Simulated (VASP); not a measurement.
Input of a VASP 6.6.1 run:

INCAR

```
PREC = Accurate ; ENCUT = 520
EDIFF = 1E-7 ; ISMEAR = 0
SIGMA = 0.1 ; LREAL = False
LASPH = True ; NELM = 100
ALGO = Normal ; ISIF = 2
LWAVE = False ; LCHARG = False
LDIPOL = True ; IDIPOL = 3
DIPOL = 0.5 0.5 0.494 ; GGA = PE
NBANDS = 17
```

File KPOINTS:

```
Automatic mesh
0
Gamma
  6 6 1
```

Contents of POSCAR:

```
CdC2
1.0
    3.0363944400      0.0000000000      0.0000000000
   -1.5181972200      2.6295947200      0.0000000000
    0.0000000000      0.0000000000     15.0000000000
Cd C
1 2
Direct
    0.0000000000      0.0000000000      0.5191570600
    0.3333333300      0.6666666700      0.4808429400
    0.6666666700      0.3333333300      0.4808429400
```

Potentials or basis: VASP PAW PBE potentials, release 64 (Cd, C).

Run with:

```sh
$ cat potpaw_PBE.64/Cd/POTCAR potpaw_PBE.64/C/POTCAR > POTCAR
$ mpirun -np 1 vasp_std > vasp.out
```

Task: Predict the largest force.

Result: 13.287 eV/Å.

Task: Predict the band gap on the k mesh.

Result: None (metal or under the smearing width).

Forces on the atoms (eV/Å):
```
Cd   0.000  0.000 13.287
C    0.000  0.000 -6.644
C    0.000  0.000 -6.644
```

Caveat: the k mesh is coarse (spacing up to 0.40 Å⁻¹), so the values aren't converged.

Timing: the PBE single point behind this (3 atoms in its input) needed 30 s of wall time on one MPI rank of Intel Xeon Platinum 8488C (Sapphire Rapids). The host was shared, so the time is rough.
